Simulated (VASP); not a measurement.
Here is the system, rock salt SnTe in a cell that is already compressed (about 9.9 GPa at this level):

```
CELL_PARAMETERS angstrom
      0.00000     2.97319     2.97319
      2.97319     0.00000     2.97319
      2.97319     2.97319     0.00000
ATOMIC_POSITIONS crystal
  Sn 0.00000 0.00000 0.00000
  Te 0.50000 0.50000 0.50000
```

These are LDA (Ceperley-Alder, Perdew-Zunger), VASP's LDA PAW potentials (set 64) (plane waves; VASP) values and carry that method's errors. Numerical set-up: 500 eV cut-off, 8×8×8 Γ-centred mesh, Gaussian smearing of 0.050 eV, potentials Sn_d Te.

Energy and stress use the plane-wave basis of the starting cell.

### Question
The ions, cell shape and volume at an external pressure of 20.0 GPa are relaxed. Which structure does the run end with?

### Answer

```
CELL_PARAMETERS angstrom
      0.00000     2.88216     2.88216
      2.88216     0.00000     2.88216
      2.88216     2.88216     0.00000
ATOMIC_POSITIONS crystal
  Sn 0.00000 0.00000 0.00000
  Te 0.50000 0.50000 0.50000
```
Space group Fm-3m (225), at a tolerance of 0.03 Å.

### Question
How do energy and volume change from the first to the last step?

### Answer
The energy (σ→0) changes by +212.4 meV/atom and the volume by -8.9 %, in 5 ionic steps.

The compound is SnTe in the rock salt structure, which distorts at low temperature. This run relaxes it under an external pressure of 20 GPa, at which real SnTe has left the rock salt structure for other phases, so the result is a hypothetical compressed rock salt cell. Symmetry was kept, so distortions that lower it aren't found.
